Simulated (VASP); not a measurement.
```
MnAs
1.0
    1.73988    -3.01356     0.00000
    1.73988     3.01356     0.00000
    0.00000     0.00000     5.24883
Mn As
2 2
Direct
  0.00000   0.00000   0.50000
  0.00000   0.00000   0.00000
  0.33333   0.66667   0.25000
  0.66667   0.33333   0.75000
```

Calculation: LDA (Ceperley-Alder, Perdew-Zunger) with spin-orbit coupling, VASP's LDA PAW potentials (set 64) (plane waves; VASP). Numerical set-up: 400 eV cut-off, 9×9×5 Γ-centred mesh, Gaussian smearing of 0.050 eV, potentials Mn_pv As. Starting moments (MAGMOM): 0 0 1.8 0 0 1.8 0 0 -0.1 0 0 -0.1.

Question: What does the run give for the energy per atom (σ→0), band gap (over mesh and band path) with the smallest direct gap where there is one?

Answer: 
| Item | Result |
|---|---|
| band gap (over mesh and band path) | none (metal, semimetal or under 0.01 eV) |
| energy per atom (σ→0) | -7.945 eV/atom |

The compound is MnAs in the NiAs type structure. It was relaxed first, which changed the volume by -19 %.
